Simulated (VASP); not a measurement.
```
Ge
1.0
    0.00000     2.76154     2.76154
    2.76154     0.00000     2.76154
    2.76154     2.76154     0.00000
Ge
2
Direct
  0.00000   0.00000   0.00000
  0.25000   0.25000   0.25000
```

Level of theory: PBE GGA, VASP's PBE PAW potentials (set 64) (plane waves; VASP 6.6.1). Settings: 500 eV cut-off, 8×8×8 Γ-centred mesh, Gaussian smearing of 0.050 eV, potentials Ge_d.

Energy and stress use the plane-wave basis of the starting cell.

The ions, cell shape and volume at an external pressure of 20.0 GPa are relaxed. What does this cell relax into?

```
Ge
1.0
    0.00000     2.69009     2.69009
    2.69009     0.00000     2.69009
    2.69009     2.69009     0.00000
Ge
2
Direct
  0.00000   0.00000   0.00000
  0.25000   0.25000   0.25000
```
Space group Fd-3m (227), at a tolerance of 0.03 Å.

How do energy and volume change from the first to the last step?

The energy (σ→0) changes by +144.0 meV/atom and the volume by -7.6 %, in 3 ionic steps.

The compound is Ge in the diamond structure. This run relaxes it under an external pressure of 20 GPa, where the diamond structure is only metastable: germanium goes over to the metallic β-tin structure at lower pressure. Symmetry was kept, so distortions that lower it aren't found.
